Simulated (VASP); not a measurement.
## ZnH2: band edges, masses and strain

Wanted: where the band edges of ZnH2 lie, how heavy the carriers are and how strain moves the gap. The cell is generated by rule, not measured, and may not be a known phase.

Method: PBEsol; plane waves and PAW (Zn, H), in the first sound run; inputs show where later runs differ, in VASP 6.6.1.

The structure was built from a prototype and need not be the compound's stable phase.

**1. The structure**

The structure is trigonal, space group P-3m1 (No. 164). The conventional cell has a = 3.026 Å, b = 3.026 Å, c = 5.371 Å, α = 90.00°, β = 90.00°, γ = 120.00°. Zn has 6 H at 2.14 Å nearest. Nearest to H lie 3 Zn at 2.14 Å. Farther neighbours are not listed.

**2. Relaxation of the atoms**

The cell is kept as given; the atoms are relaxed first, so that no residual force shifts the band edges.

File INCAR:

```
SYSTEM = ZnH2
PREC = Accurate
ENCUT = 400
EDIFF = 1E-06
NELM = 100
ISMEAR = 0
SIGMA = 0.02
LREAL = .FALSE.
ALGO = Normal
GGA = PS
NBANDS = 13
LORBIT = 11
LWAVE = .FALSE.
LCHARG = .FALSE.
KPAR = 4
IBRION = 2
NSW = 40
ISIF = 2
EDIFFG = -0.005
```

File POSCAR:

```
ZnH2
1.0
    3.0264171230      0.0000000000      0.0000000000
   -1.5132085620      2.6209541110      0.0000000000
    0.0000000000      0.0000000000      5.3710600000
Zn H
1 2
Direct
    0.0000000000      0.0000000000      0.0000000000
    0.3333333330      0.6666666670      0.2300350000
    0.6666666670      0.3333333330      0.7699650000
```

File KPOINTS:

```
Automatic mesh
0
Gamma
10 10 6
0 0 0
```

PAW data sets: Zn and H (PBE family, release 64).

Launch:

```console
mpirun -np 4 vasp_std
```

What it wrote:

```text
[banner, memory and clock lines left out]
running    4 mpi-ranks, on    1 nodes
 distrk:  each k-point on    1 cores,    4 groups
 distr:  one band on    1 cores,    1 groups

 POSCAR found type information on POSCAR ZnH
 POSCAR found :  2 types and       3 ions
|                                                                             |
|               ----> ADVICE to this user running VASP <----                  |
|                                                                             |
|     You enforced a specific xc type in the INCAR file but a different       |
|     [... a line on the potential file left out ...]
|     I HOPE YOU KNOW WHAT YOU ARE DOING!                                     |
|                                                                             |

 LDA part: xc-table for (Slater+PW92), standard interpolation
 POSCAR, INCAR and KPOINTS ok, starting setup
 FFT: planning ... GRIDC
 FFT: planning ... GRID_SOFT
 FFT: planning ... GRID
 WAVECAR not read
 entering main loop
       N       E                     dE             d eps       ncg     rms          rms(c)
DAV:   1     0.429343896019E+02    0.42934E+02   -0.59247E+03  1872   0.999E+02
DAV:   2    -0.483275416949E+01   -0.47767E+02   -0.45544E+02  2052   0.191E+02
DAV:   3    -0.706185082421E+01   -0.22291E+01   -0.22238E+01  2217   0.435E+01
DAV:   4    -0.707361910914E+01   -0.11768E-01   -0.11768E-01  2072   0.373E+00
DAV:   5    -0.707363833802E+01   -0.19229E-04   -0.19229E-04  2232   0.127E-01    0.384E+00
DAV:   6    -0.665410682592E+01    0.41953E+00   -0.11989E+00  2260   0.262E+01    0.291E+00
DAV:   7    -0.660455653716E+01    0.49550E-01   -0.16182E-01  2107   0.419E+00    0.109E+00
DAV:   8    -0.659886016779E+01    0.56964E-02   -0.16868E-02  2177   0.107E+00    0.312E-01
DAV:   9    -0.659864192294E+01    0.21824E-03   -0.16824E-03  1952   0.319E-01    0.375E-02
DAV:  10    -0.659865970801E+01   -0.17785E-04   -0.12893E-04  2077   0.146E-01    0.172E-02
DAV:  11    -0.659867308249E+01   -0.13374E-04   -0.17181E-05  2002   0.502E-02    0.564E-03
DAV:  12    -0.659867259850E+01    0.48399E-06   -0.18629E-06  1779   0.255E-02
   1 F= -.65986726E+01 E0= -.65986726E+01  d E =-.659867E+01
 curvature:   0.00 expect dE= 0.000E+00 dE for cont linesearch  0.000E+00
 trial: gam= 0.00000 g(F)=  0.137E+00 g(S)=  0.000E+00 ort = 0.000E+00 (trialstep = 0.100E+01)
 search vector abs. value=  0.137E+00
 bond charge predicted
       N       E                     dE             d eps       ncg     rms          rms(c)
DAV:   1    -0.672663717046E+01   -0.12796E+00   -0.16623E+00  1877   0.769E+00    0.226E-01
DAV:   2    -0.672734251965E+01   -0.70535E-03   -0.14874E-02  2002   0.874E-01    0.149E-01
DAV:   3    -0.672707072553E+01    0.27179E-03   -0.65418E-04  2112   0.325E-01    0.246E-02
DAV:   4    -0.672706447593E+01    0.62496E-05   -0.91884E-05  2067   0.161E-01    0.868E-03
DAV:   5    -0.672706610083E+01   -0.16249E-05   -0.10730E-05  2160   0.420E-02    0.438E-03
DAV:   6    -0.672706683315E+01   -0.73232E-06   -0.21245E-06  1933   0.218E-02
   2 F= -.67270668E+01 E0= -.67270668E+01  d E =-.128394E+00
[...]
3 F= -.70002470E+01 E0= -.70002470E+01  d E =-.401574E+00
[...]
4 F= -.69337334E+01 E0= -.69337334E+01  d E =-.335061E+00
[...]
5 F= -.70786550E+01 E0= -.70786550E+01  d E =-.479982E+00
[...]
6 F= -.70786629E+01 E0= -.70786629E+01  d E =-.479990E+00
[...]
7 F= -.70786927E+01 E0= -.70786927E+01  d E =-.297237E-04
 trial-energy change:   -0.000030  1 .order   -0.000030   -0.000036   -0.000024
 step:   6.2379(harm=  6.2379)  dis= 0.00397  next Energy=    -7.078715 (dE=-0.524E-04)
 bond charge predicted
       N       E                     dE             d eps       ncg     rms          rms(c)
DAV:   1    -0.707871077464E+01   -0.18296E-04   -0.36249E-03  1932   0.387E-01    0.150E-02
DAV:   2    -0.707871148842E+01   -0.71378E-06   -0.35285E-05  2022   0.487E-02    0.950E-03
DAV:   3    -0.707871029489E+01    0.11935E-05   -0.21645E-06  2147   0.188E-02    0.148E-03
DAV:   4    -0.707871024658E+01    0.48314E-07   -0.24200E-07  1021   0.897E-03
   8 F= -.70787102E+01 E0= -.70787102E+01  d E =-.473033E-04
 curvature:  -3.12 expect dE=-0.440E-06 dE for cont linesearch -0.440E-06
 trial: gam= 0.00000 g(F)=  0.141E-06 g(S)=  0.000E+00 ort =-0.154E-05 (trialstep = 0.295E+01)
 search vector abs. value=  0.141E-06
 reached required accuracy - stopping structural energy minimisation
```

The job ended after 22 s (4 MPI ranks of AMD EPYC 7R43, shared host; peak memory 0.46 GiB).

Lines that name or quote the potential files are left out of all logs, and their timing lines are given in words.

Parts of OUTCAR (step 2):

```text
ion  position               nearest neighbor table
   1  0.000  0.000  0.000-
   2  0.333  0.667  0.230-
   3  0.667  0.333  0.770-

  LATTYP: Found a hexagonal cell.
 ALAT       =     3.0264171230
 C/A-ratio  =     1.7747256183

 Subroutine GETGRP returns: Found 12 space group operations
 (whereof 12 operations were pure point group operations)

The static configuration has the point symmetry D_3d.

 Found     72 irreducible k-points:

   k-points           NKPTS =     72   k-points in BZ     NKDIM =     72   number of bands    NBANDS=     13

   dimension x,y,z NGX =    20 NGY =   20 NGZ =   36
   dimension x,y,z NGXF=    40 NGYF=   40 NGZF=   72

   ENCUT  =  400.0 eV  29.40 Ry    5.42 a.u.   4.94  4.94  8.76*2*pi/ulx,y,z

   NELECT =      14.0000    total number of electrons

 k-points in reciprocal lattice and weights: Automatic mesh
   0.00000000  0.00000000  0.00000000       0.002
   0.10000000 -0.00000000  0.00000000       0.010
   0.20000000 -0.00000000  0.00000000       0.010
   0.30000000  0.00000000  0.00000000       0.010
   0.40000000  0.00000000  0.00000000       0.010
   0.50000000  0.00000000  0.00000000       0.005
   0.10000000  0.10000000  0.00000000       0.010
   0.20000000  0.10000000  0.00000000       0.020
   0.30000000  0.10000000  0.00000000       0.020
[...]
0.40000000  0.20000000  0.50000000       0.010
   0.30000000  0.30000000  0.50000000       0.010

 average (electrostatic) potential at core
       1 -40.4360       2 -36.7568       3 -36.7568

 E-fermi :  -2.3599

 k-point     1 :       0.0000    0.0000    0.0000
  band No.  band energies     occupation
    ...
      3      -8.2733      2.00000
      4      -8.0932      2.00000
      5      -8.0354      2.00000
      6      -8.0354      2.00000
      7      -4.5674      2.00000
      8       2.3775      0.00000
      9       8.3173      0.00000
     10      10.0916      0.00000
     11      11.8813      0.00000
     12      11.8813      0.00000
    ...

 k-point     2 :       0.1000   -0.0000    0.0000
  band No.  band energies     occupation
    ...
      3      -8.2366      2.00000
      4      -8.0965      2.00000
      5      -8.0733      2.00000
      6      -8.0410      2.00000
      7      -4.3000      2.00000
      8       2.5805      0.00000
      9       7.4282      0.00000
     10       8.6097      0.00000
     11      10.7583      0.00000
     12      11.6618      0.00000
    ...

 k-point     3 :       0.2000   -0.0000    0.0000
  band No.  band energies     occupation
    ...
      3      -8.1957      2.00000
      4      -8.1426      2.00000
      5      -8.0519      2.00000
      6      -8.0123      2.00000
      7      -3.6088      2.00000
      8       3.1888      0.00000
      9       4.6998      0.00000
     10       7.1662      0.00000
     11       9.1954      0.00000
     12      11.2239      0.00000
    ...

  Total       -2.8008935     -2.8008935     -0.1943278      0.0000000      0.0000000     -0.0000000
  in kB     -105.3316708   -105.3316708     -7.3079808      0.0000000      0.0000000     -0.0000000
  external PRESSURE =     -72.6571075 kB  Pullay stress =       0.0000000 kB

  energy-cutoff  :      400.00
  volume of cell :       42.60
      direct lattice vectors                 reciprocal lattice vectors
     3.026417123  0.000000000  0.000000000     0.330423719  0.190770223  0.000000000
    -1.513208562  2.620954111  0.000000000     0.000000000  0.381540446  0.000000000
     0.000000000  0.000000000  5.371060000     0.000000000  0.000000000  0.186182988

 POSITION                                       TOTAL-FORCE (eV/Angst)
 -----------------------------------------------------------------------------------
      0.00000      0.00000      0.00000        -0.000000      0.000000     -0.000000
     -0.00000      1.74730      0.85884        -0.000000      0.000000     -0.001209
      1.51321      0.87365      4.51222         0.000000     -0.000000      0.001209
 -----------------------------------------------------------------------------------
    total drift:                               -0.000000     -0.000000     -0.000000

  FREE ENERGIE OF THE ION-ELECTRON SYSTEM (eV)
  ---------------------------------------------------
  free  energy   TOTEN  =        -7.0787102466 eV

  energy  without entropy=       -7.0787102466  energy(sigma->0) =       -7.07871025

 reached required accuracy - stopping structural energy minimisation

 total charge
# of ion       s       p       d       tot
------------------------------------------
    1        0.483   0.389   9.781  10.653
    2        0.492   0.007   0.000   0.499
    3        0.492   0.007   0.000   0.499
--------------------------------------------------
tot          1.467   0.403   9.781  11.651

[... 3 further parts left out ...]
```

CONTCAR:

```
ZnH2
   1.00000000000000
     3.0264171229999999    0.0000000000000000    0.0000000000000000
    -1.5132085620000000    2.6209541110000001    0.0000000000000000
     0.0000000000000000    0.0000000000000000    5.3710599999999999
  Zn              H
     1     2
Direct
     0.0000000000000000    0.0000000000000000    0.0000000000000000
     0.3333333329999988    0.6666666670000012    0.1599022523657807
     0.6666666670000012    0.3333333329999988    0.8400977476342193
```

The gap is read on the k-mesh alone, so it is an upper bound where the band edges lie off the mesh. The PAW data sets were made with PBE, which is usual practice but a small mismatch for other functionals. The run keeps the 12 symmetry operations of its start, so it cannot find a distortion of lower symmetry.

Relaxation path:

```tsv
step	energy less that of the first step (eV)	largest force (eV/Å)
1	0.0000	1.1900
2	-0.1284	1.0438
3	-0.4016	0.5231
4	-0.3351	0.7320
5	-0.4800	0.0142
6	-0.4800	0.0132
7	-0.4800	0.0087
8	-0.4800	0.0012
```

The atoms that moved most (Å):

```tsv
atom	dx	dy	dz	length
H2	0.000	0.000	-0.377	0.377
H3	0.000	0.000	0.377	0.377
```

The relaxed structure:

```cif
data_structure
_symmetry_space_group_name_H-M 'P 1'
_symmetry_Int_Tables_number 1
_cell_length_a 3.0264
_cell_length_b 3.0264
_cell_length_c 5.3711
_cell_angle_alpha 90.000
_cell_angle_beta 90.000
_cell_angle_gamma 120.000
_cell_volume 42.60
loop_
_atom_site_label
_atom_site_type_symbol
_atom_site_fract_x
_atom_site_fract_y
_atom_site_fract_z
_atom_site_occupancy
Zn1 Zn 0.00000 0.00000 0.00000 1
H2 H 0.33333 0.66667 0.15990 1
H3 H 0.66667 0.33333 0.84010 1
```

This step gave:

- SCF cycles: 52
- electrons: 14
- bands: 13
- irreducible k-points: 72
- symmetry operations: 12
- free energy (TOTEN): -7.079 eV
- Fermi energy: -2.360 eV
- pressure: -7.266 GPa
- metallic: no
- valence top at k: 0.2, 0.2, 0
- conduction bottom at k: 0.3, 0.3, 0
- least direct gap at k: 0.3, 0.3, 0
- gap on the k-mesh: 1.653 eV
- least direct gap on the k-mesh: 2.329 eV

The relaxation ends 160 meV an atom lower, with a largest force of 0.0012 eV/Å.

(Part 1 of 10 ends here.)

[Lines on the potential files, build, host, timing and source positions are cut from VASP's logs without a mark.]

[Logs are printed without paths, hosts, clocks, repeated set-up lines and the standing remarks that a program may print on its own settings, such as how far it seeks lower states.]

[Hosts, paths, dates, database ids (printed as entryN), source tags and the programs' standing remarks are cut or masked in the printed files.]

[In band tables of VASP the shares of atoms and orbitals are scaled to a sum of 1 inside the atoms' spheres.]
